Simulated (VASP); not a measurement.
OSZICAR of a VASP run on NaBr (rock salt):

OSZICAR:
```
       N       E                     dE             d eps       ncg     rms          rms(c)
DAV:   1     0.825182242147E+02    0.82518E+02   -0.62732E+03   440   0.101E+03
DAV:   2     0.626956229104E+00   -0.81891E+02   -0.77105E+02   492   0.248E+02
DAV:   3    -0.611214956790E+01   -0.67391E+01   -0.67030E+01   542   0.725E+01
DAV:   4    -0.623750670511E+01   -0.12536E+00   -0.12529E+00   479   0.111E+01
DAV:   5    -0.623939722805E+01   -0.18905E-02   -0.18903E-02   537   0.132E+00    0.167E+00
DAV:   6    -0.612365554604E+01    0.11574E+00   -0.18985E-01   500   0.284E+00    0.103E+00
DAV:   7    -0.611228476614E+01    0.11371E-01   -0.87512E-02   503   0.188E+00    0.568E-01
DAV:   8    -0.611606442262E+01   -0.37797E-02   -0.63563E-03   461   0.804E-01    0.108E-01
DAV:   9    -0.611604408802E+01    0.20335E-04   -0.10176E-04   530   0.106E-01    0.564E-02
DAV:  10    -0.611610486356E+01   -0.60776E-04   -0.10734E-04   461   0.100E-01    0.117E-02
DAV:  11    -0.611610487148E+01   -0.79167E-08   -0.74505E-06   503   0.309E-02
   1 F= -.61161049E+01 E0= -.61161049E+01  d E =-.810840E-10
```

Task: Which electronic solver shows in the log?

Result: It is blocked Davidson (ALGO = Normal, or the opening steps of other solvers). The INCAR had ALGO = Normal.

Task: Can the final energy be trusted as converged?

Result: The calculation finished and met its thresholds. It stopped with EDIFF = 1E-6, NELM = 100 (PBE GGA, plane waves, VASP's PBE PAW potentials (set 64)).

The compound is NaBr in the rock salt structure. The cell was not relaxed at this level. The run is one of a series of settings (SIGMA = 0.2 against the base run), some of them coarse on purpose.
